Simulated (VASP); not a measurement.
# Ag: surface energy and work function by face

Which face of Ag is cheapest, and which holds its electrons hardest?

Method: PBE; plane waves and PAW (Ag), in VASP 6.6.1.

### 1. Starting point

Symmetry: Fm-3m, No. 225, cubic system. The conventional cell has a = 4.090 Å, b = 4.090 Å, c = 4.090 Å, α = 90.00°, β = 90.00°, γ = 90.00°. Ag has 12 Ag at 2.89 Å nearest.

As a file:

```xyz
1
Lattice="0.0000 2.0450 2.0450 2.0450 0.0000 2.0450 2.0450 2.0450 0.0000" Properties=species:S:1:pos:R:3 pbc="T T T"
Ag    0.0000    0.0000    0.0000
```

### 2. The bulk reference, job relaxation, k-mesh 16×16×16

The bulk crystal is relaxed first, so that the slabs are cut at this functional's lattice.

INCAR

```
SYSTEM = Ag
PREC = Accurate
ENCUT = 420
EDIFF = 1E-06
NELM = 120
ISMEAR = 1
SIGMA = 0.15
LREAL = .FALSE.
ALGO = Normal
GGA = PE
NBANDS = 11
LASPH = .TRUE.
LORBIT = 11
LWAVE = .FALSE.
LCHARG = .FALSE.
KPAR = 4
IBRION = 2
NSW = 30
ISIF = 3
EDIFFG = -0.01
POTIM = 0.4
```

POSCAR

```
Ag
1.0
    0.0000000000      2.0450000000      2.0450000000
    2.0450000000      0.0000000000      2.0450000000
    2.0450000000      2.0450000000      0.0000000000
Ag
1
Direct
    0.0000000000      0.0000000000      0.0000000000
```

KPOINTS

```
Automatic mesh
0
Gamma
16 16 16
0 0 0
```

PAW data sets: Ag (PBE family, release 64).

The run is started by

```
mpirun -np 4 vasp_std
```

What it wrote:

```text
[banner, memory and clock lines left out]
running    4 mpi-ranks, on    1 nodes
 distrk:  each k-point on    1 cores,    4 groups
 distr:  one band on    1 cores,    1 groups

 POSCAR found type information on POSCAR Ag
 POSCAR found :  1 types and       1 ions
 LDA part: xc-table for (Slater+PW92), standard interpolation
 POSCAR, INCAR and KPOINTS ok, starting setup
 FFT: planning ... GRIDC
 FFT: planning ... GRID_SOFT
 FFT: planning ... GRID
 WAVECAR not read
 entering main loop
       N       E                     dE             d eps       ncg     rms          rms(c)
DAV:   1     0.426281240589E+02    0.42628E+02   -0.49657E+03  3334   0.755E+02
DAV:   2    -0.238400083960E+01   -0.45012E+02   -0.42604E+02  3517   0.178E+02
DAV:   3    -0.296273745723E+01   -0.57874E+00   -0.57853E+00  3597   0.219E+01
DAV:   4    -0.296438064293E+01   -0.16432E-02   -0.16431E-02  3490   0.123E+00
DAV:   5    -0.296439408996E+01   -0.13447E-04   -0.13447E-04  3606   0.999E-02    0.519E+00
DAV:   6    -0.272107860005E+01    0.24332E+00   -0.10083E+00  3391   0.950E+00    0.336E+00
DAV:   7    -0.271279035326E+01    0.82882E-02   -0.10014E-02  3562   0.968E-01    0.189E+00
DAV:   8    -0.270987339474E+01    0.29170E-02   -0.68313E-04  3467   0.205E-01    0.843E-02
DAV:   9    -0.270988226195E+01   -0.88672E-05   -0.92192E-06  3593   0.251E-02    0.216E-02
DAV:  10    -0.270988765633E+01   -0.53944E-05   -0.40066E-06  3491   0.201E-02    0.581E-03
DAV:  11    -0.270988729739E+01    0.35894E-06   -0.98542E-08  1826   0.290E-03
   1 F= -.27098873E+01 E0= -.27097332E+01  d E =-.270989E+01
 curvature:   0.00 expect dE= 0.000E+00 dE for cont linesearch  0.000E+00
 trial: gam= 0.00000 g(F)=  0.235E-64 g(S)=  0.217E-01 ort = 0.000E+00 (trialstep = 0.100E+01)
 search vector abs. value=  0.217E-01
 bond charge predicted
       N       E                     dE             d eps       ncg     rms          rms(c)
DAV:   1    -0.308978795300E+01   -0.37990E+00   -0.62583E+00  3328   0.271E+01    0.419E+00
DAV:   2    -0.273020742947E+01    0.35958E+00   -0.12969E+00  3298   0.108E+01    0.144E+00
DAV:   3    -0.271979740270E+01    0.10410E-01   -0.26693E-02  3646   0.147E+00    0.100E+00
DAV:   4    -0.271739672883E+01    0.24007E-02   -0.26768E-03  3346   0.437E-01    0.647E-02
DAV:   5    -0.271737799456E+01    0.18734E-04   -0.23941E-04  3564   0.122E-01    0.185E-02
DAV:   6    -0.271738187080E+01   -0.38762E-05   -0.54147E-06  3426   0.228E-02    0.212E-03
DAV:   7    -0.271738184302E+01    0.27782E-07   -0.22793E-07  1847   0.414E-03
   2 F= -.27173818E+01 E0= -.27172659E+01  d E =-.749455E-02
[...]
3 F= -.27180252E+01 E0= -.27178893E+01  d E =-.813791E-02
 curvature:  -0.39 expect dE=-0.454E-05 dE for cont linesearch -0.454E-05
 ZBRENT: interpolating
 opt :   0.7548  next Energy=    -2.718030 (dE=-0.814E-02)
 bond charge predicted
       N       E                     dE             d eps       ncg     rms          rms(c)
DAV:   1    -0.271813637457E+01   -0.11103E-03   -0.18673E-03  3355   0.461E-01    0.704E-02
DAV:   2    -0.271802152119E+01    0.11485E-03   -0.46034E-04  3325   0.200E-01    0.216E-02
DAV:   3    -0.271802021304E+01    0.13082E-05   -0.42061E-06  3361   0.180E-02    0.145E-02
DAV:   4    -0.271802076672E+01   -0.55369E-06   -0.86406E-07  3363   0.682E-03
   4 F= -.27180208E+01 E0= -.27178837E+01  d E =-.813347E-02
 curvature:  -0.38 expect dE=-0.338E-05 dE for cont linesearch -0.338E-05
 trial: gam=-0.01991 g(F)=  0.897E-69 g(S)=  0.896E-05 ort = 0.441E-03 (trialstep = 0.951E+00)
 search vector abs. value=  0.380E-08
 reached required accuracy - stopping structural energy minimisation
```

Elapsed: 6.6 s, on 4 MPI ranks of Intel Xeon 6975P-C (Granite Rapids), shared host; peak memory 0.54 GiB.

Lines that name or quote the potential files are left out of all logs, and their timing lines are given in words.

OUTCAR, selected parts (step 2):

```text
ion  position               nearest neighbor table
   1  0.000  0.000  0.000-

  LATTYP: Found a face centered cubic cell.
 ALAT       =     4.0900000000

 Subroutine GETGRP returns: Found 48 space group operations
 (whereof 48 operations were pure point group operations)

The static configuration has the point symmetry O_h .

 Found    145 irreducible k-points:

   k-points           NKPTS =    145   k-points in BZ     NKDIM =    145   number of bands    NBANDS=     11

   dimension x,y,z NGX =    20 NGY =   20 NGZ =   20
   dimension x,y,z NGXF=    40 NGYF=   40 NGZF=   40

   ENCUT  =  420.0 eV  30.87 Ry    5.56 a.u.   4.83  4.83  4.83*2*pi/ulx,y,z

   NELECT =      11.0000    total number of electrons

 k-points in reciprocal lattice and weights: Automatic mesh
   0.00000000  0.00000000  0.00000000       0.000
   0.06250000  0.00000000  0.00000000       0.002
   0.12500000  0.00000000  0.00000000       0.002
   0.18750000  0.00000000  0.00000000       0.002
   0.25000000  0.00000000  0.00000000       0.002
   0.31250000  0.00000000  0.00000000       0.002
   0.37500000  0.00000000  0.00000000       0.002
   0.43750000  0.00000000  0.00000000       0.002
   0.50000000  0.00000000  0.00000000       0.001
[...]
-0.31250000  0.50000000  0.18750000       0.003
  -0.25000000  0.50000000  0.25000000       0.001

 average (electrostatic) potential at core
       1 -71.2190

 E-fermi :   7.8295

 k-point     1 :       0.0000    0.0000    0.0000
  band No.  band energies     occupation
    ...
      2       3.2146      2.00000
      3       3.2146      2.00000
      4       3.2146      2.00000
      5       4.1762      2.00000
      6       4.1762      2.00000
      7      23.8075      0.00000
      8      27.1440      0.00000
      9      27.1440      0.00000
     10      27.1440      0.00000
     11      31.8526      0.00000

 k-point     2 :       0.0625    0.0000    0.0000
  band No.  band energies     occupation
    ...
      2       3.1888      2.00000
      3       3.2463      2.00000
      4       3.2463      2.00000
      5       4.1644      2.00000
      6       4.1644      2.00000
      7      23.8089      0.00000
      8      26.1235      0.00000
      9      27.1771      0.00000
     10      27.1771      0.00000
     11      31.7929      0.00000

 k-point     3 :       0.1250    0.0000    0.0000
  band No.  band energies     occupation
    ...
      2       3.1351      2.00000
      3       3.3250      2.00000
      4       3.3250      2.00000
      5       4.1452      2.00000
      6       4.1452      2.00000
      7      23.1696      0.00000
      8      24.8088      0.00000
      9      27.2415      0.00000
     10      27.2415      0.00000
     11      30.8435      0.00000

  Total        0.0087994      0.0087994      0.0087994      0.0000000      0.0000000     -0.0000000
  in kB        0.7938234      0.7938234      0.7938234      0.0000000      0.0000000     -0.0000000
  external PRESSURE =       0.7938234 kB  Pullay stress =       0.0000000 kB

  energy-cutoff  :      420.00
  volume of cell :       17.76
      direct lattice vectors                 reciprocal lattice vectors
    -0.000000000  2.070790442  2.070790442    -0.241453693  0.241453693  0.241453693
     2.070790442 -0.000000000  2.070790442     0.241453693 -0.241453693  0.241453693
     2.070790442  2.070790442 -0.000000000     0.241453693  0.241453693 -0.241453693

 POSITION                                       TOTAL-FORCE (eV/Angst)
 -----------------------------------------------------------------------------------
      0.00000      0.00000      0.00000         0.000000      0.000000      0.000000
 -----------------------------------------------------------------------------------
    total drift:                                0.000000      0.000000      0.000000

  FREE ENERGIE OF THE ION-ELECTRON SYSTEM (eV)
  ---------------------------------------------------
  free  energy   TOTEN  =        -2.7180207667 eV

  energy  without entropy=       -2.7176096909  energy(sigma->0) =       -2.71788374

 reached required accuracy - stopping structural energy minimisation

 total charge
# of ion       s       p       d       tot
------------------------------------------
    1        0.409   0.274   9.158   9.840

[... 3 further parts left out ...]
```

CONTCAR:

```
Ag
   1.00000000000000
    -0.0000000000000000    2.0707904419663210    2.0707904419663210
     2.0707904419663210   -0.0000000000000000    2.0707904419663210
     2.0707904419663210    2.0707904419663210   -0.0000000000000000
  Ag
     1
Direct
     0.0000000000000000    0.0000000000000000    0.0000000000000000
```

This run has no spin polarisation. Its electron count is odd, so without a moment it is a metal by construction. The run keeps the 48 symmetry operations of its start, so it cannot find a distortion of lower symmetry.

Step by step:

| step | energy less that of the first step (eV) | largest force (eV/Å) | pressure (GPa) | volume (Å³) |
| --- | --- | --- | --- | --- |
| 1 | 0.0000 | 0.0000 | 4.05 | 17.10 |
| 2 | -0.0075 | 0.0000 | -1.02 | 17.98 |
| 3 | -0.0081 | 0.0000 | -0.09 | 17.78 |
| 4 | -0.0081 | 0.0000 | 0.08 | 17.76 |

| conventional cell, symmetrised | before | after | change |
| --- | --- | --- | --- |
| a (Å) | 4.090 | 4.142 | +1.3 % |
| b (Å) | 4.090 | 4.142 | +1.3 % |
| c (Å) | 4.090 | 4.142 | +1.3 % |
| volume (Å³/atom) | 17.10 | 17.76 | +3.8 % |

The relaxed structure:

```xyz
1
Lattice="0.0000 2.0708 2.0708 2.0708 0.0000 2.0708 2.0708 2.0708 0.0000" Properties=species:S:1:pos:R:3 pbc="T T T"
Ag    0.0000    0.0000    0.0000
```

This step gave:

```yaml
electronic_cycles: 27
electrons: 11
free_energy_toten: -2.718 eV
energy_at_zero_smearing: -2.718 eV
fermi_energy: 7.830 eV
metallic: yes
```

The run ended after 4 ionic steps, 0.008 eV below its first step, once forces and stress met EDIFFG = -0.01.

Energy at zero smearing: -2.71788 eV.

### 3. The bulk reference, job self-consistent run, k-mesh 19×19×19

INCAR

```
SYSTEM = Ag
PREC = Normal
ENCUT = 320
EDIFF = 1E-06
NELM = 120
ISMEAR = 1
SIGMA = 0.15
LREAL = .FALSE.
ALGO = Fast
GGA = PE
NBANDS = 11
LASPH = .TRUE.
LORBIT = 11
LWAVE = .FALSE.
LCHARG = .FALSE.
KPAR = 4
```

POSCAR

```
Ag
1.0
    0.0000000000      2.0707904420      2.0707904420
    2.0707904420      0.0000000000      2.0707904420
    2.0707904420      2.0707904420      0.0000000000
Ag
1
Direct
    0.0000000000      0.0000000000      0.0000000000
```

KPOINTS

```
Automatic mesh
0
Gamma
19 19 19
0 0 0
```

The run is started by

```
mpirun -np 4 vasp_std
```

What it wrote:

```text
[... set-up lines as in an earlier step ...]
 entering main loop
       N       E                     dE             d eps       ncg     rms          rms(c)
DAV:   1     0.316527009585E+02    0.31653E+02   -0.41862E+03  5371   0.592E+02
DAV:   2    -0.258036812821E+01   -0.34233E+02   -0.32598E+02  5467   0.150E+02
DAV:   3    -0.296016403733E+01   -0.37980E+00   -0.37954E+00  5515   0.169E+01
DAV:   4    -0.296121900028E+01   -0.10550E-02   -0.10549E-02  5278   0.914E-01
DAV:   5    -0.296122763216E+01   -0.86319E-05   -0.86310E-05  5508   0.738E-02    0.470E+00
RMM:   6    -0.272919058725E+01    0.23204E+00   -0.42207E-01  4863   0.624E+00    0.311E+00
RMM:   7    -0.272265131856E+01    0.65393E-02   -0.71428E-03  5279   0.101E+00    0.182E+00
RMM:   8    -0.271997072262E+01    0.26806E-02   -0.51542E-04  5239   0.202E-01    0.162E-01
RMM:   9    -0.271996134020E+01    0.93824E-05   -0.84209E-05  5590   0.816E-02    0.600E-02
RMM:  10    -0.271996326731E+01   -0.19271E-05   -0.14512E-05  5295   0.308E-02    0.176E-02
RMM:  11    -0.271996424663E+01   -0.97933E-06   -0.37850E-06  4513   0.132E-02
   1 F= -.27199642E+01 E0= -.27197590E+01  d E =-.615801E-03
```

It took 2 s on 4 MPI ranks; peak memory 0.42 GiB.

Parts of OUTCAR (step 3):

```text
  LATTYP: Found a face centered cubic cell.
 ALAT       =     4.1415808840

The static configuration has the point symmetry O_h .

 Found    220 irreducible k-points:

   k-points           NKPTS =    220   k-points in BZ     NKDIM =    220   number of bands    NBANDS=     11

   dimension x,y,z NGX =    14 NGY =   14 NGZ =   14
   dimension x,y,z NGXF=    28 NGYF=   28 NGZF=   28

   ENCUT  =  320.0 eV  23.52 Ry    4.85 a.u.   4.27  4.27  4.27*2*pi/ulx,y,z

   NELECT =      11.0000    total number of electrons

 E-fermi :   7.9434

 k-point     1 :       0.0000    0.0000    0.0000
  band No.  band energies     occupation
    ...
      2       3.2205      2.00000
      3       3.2205      2.00000
      4       3.2205      2.00000
      5       4.1833      2.00000
      6       4.1833      2.00000
      7      23.8099      0.00000
      8      27.1432      0.00000
      9      27.1432      0.00000
     10      27.1432      0.00000
     11      31.8548      0.00000

 k-point     2 :       0.0526    0.0000    0.0000
  band No.  band energies     occupation
    ...
      2       3.2023      2.00000
      3       3.2435      2.00000
      4       3.2435      2.00000
      5       4.1749      2.00000
      6       4.1749      2.00000
      7      23.8180      0.00000
      8      26.3756      0.00000
      9      27.1677      0.00000
     10      27.1677      0.00000
     11      31.9065      0.00000

  Total       -0.0201778     -0.0201778     -0.0201778     -0.0000000      0.0000000      0.0000000
  in kB       -1.8203110     -1.8203110     -1.8203110     -0.0000000      0.0000000      0.0000000
  external PRESSURE =      -1.8203110 kB  Pullay stress =       0.0000000 kB

  energy-cutoff  :      320.00
  volume of cell :       17.76
      direct lattice vectors                 reciprocal lattice vectors
     0.000000000  2.070790442  2.070790442    -0.241453693  0.241453693  0.241453693
     2.070790442  0.000000000  2.070790442     0.241453693 -0.241453693  0.241453693
     2.070790442  2.070790442  0.000000000     0.241453693  0.241453693 -0.241453693

 POSITION                                       TOTAL-FORCE (eV/Angst)
 -----------------------------------------------------------------------------------
      0.00000      0.00000      0.00000         0.000000      0.000000     -0.000000
 -----------------------------------------------------------------------------------
    total drift:                               -0.000000     -0.000000     -0.000000

  FREE ENERGIE OF THE ION-ELECTRON SYSTEM (eV)
  ---------------------------------------------------
  free  energy   TOTEN  =        -2.7199642466 eV

  energy  without entropy=       -2.7193484454  energy(sigma->0) =       -2.71975898

 total charge
# of ion       s       p       d       tot
------------------------------------------
    1        0.410   0.274   9.149   9.833

[... 2 parts as in an earlier step ...]

[... 6 further parts left out ...]
```

This step gave:

```yaml
electronic_cycles: 11
free_energy_toten: -2.720 eV
energy_at_zero_smearing: -2.720 eV
fermi_energy: 7.943 eV
```

Energy at zero smearing: -2.71976 eV.

The run ends at a pressure of -0.18 GPa.

(Continued in part 2 of 4.)

[Lines on the potential files, build, host, timing and source positions are cut from VASP's logs without a mark.]

[Logs are printed without paths, hosts, clocks, repeated set-up lines and the standing remarks that a program may print on its own settings, such as how far it seeks lower states.]

[Hosts, paths, dates, database ids (printed as entryN), source tags and the programs' standing remarks are cut or masked in the printed files.]

[Runs that stopped without an error message from VASP are left out.]

[In band tables of VASP the shares of atoms and orbitals are scaled to a sum of 1 inside the atoms' spheres.]
